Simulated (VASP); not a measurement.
Here is the system:

```cif
data_PbTe
_chemical_formula_sum 'Te1 Pb1'
_space_group_name_H-M_alt 'P 1'
_space_group_IT_number 1
_cell_length_a 4.64126
_cell_length_b 4.64126
_cell_length_c 4.64126
_cell_angle_alpha 60.000
_cell_angle_beta 60.000
_cell_angle_gamma 60.000
loop_
_space_group_symop_operation_xyz
  'x, y, z'
loop_
_atom_site_label
_atom_site_type_symbol
_atom_site_fract_x
_atom_site_fract_y
_atom_site_fract_z
_atom_site_occupancy
Te1 Te 0.50000 0.50000 0.50000 1
Pb1 Pb 0.00000 0.00000 0.00000 1
```

Computed with PBE GGA, VASP's PBE PAW potentials (set 64) (plane waves; VASP 6.6.1). Run with 480 eV cut-off, 6×6×6 Γ-centred mesh, Gaussian smearing of 0.050 eV, potentials Te Pb_d.

Each relaxation starts from this cell; other phases were not tried. Spin–orbit coupling is left out, though in PbTe it shifts the band edges at L by an amount comparable to the gap, so the gaps here are not those to expect in the real material.

Question: The cell is relaxed at 2 GPa. What happens?

Answer: The volume per atom goes from 35.35 to 33.80 Å³ (-4.4 %), and the cell keeps its shape; its conventional cubic form has a = b = c = 6.4667 Å, α = β = γ = 90.00°, space group Fm-3m. The gap on the mesh goes from 0.83 to 0.74 eV.

Question: The cell is relaxed at 15 GPa. What happens?

Answer: The volume per atom goes from 35.35 to 28.16 Å³ (-20.3 %), and the cell keeps its shape; its conventional cubic form has a = b = c = 6.0848 Å, α = β = γ = 90.00°, space group Fm-3m. The gap on the mesh goes from 0.83 to 0.24 eV.

Failed runs are left out, and for metals the shear rows, which the mesh's noise covers.

The compound is PbTe in the rock salt structure.
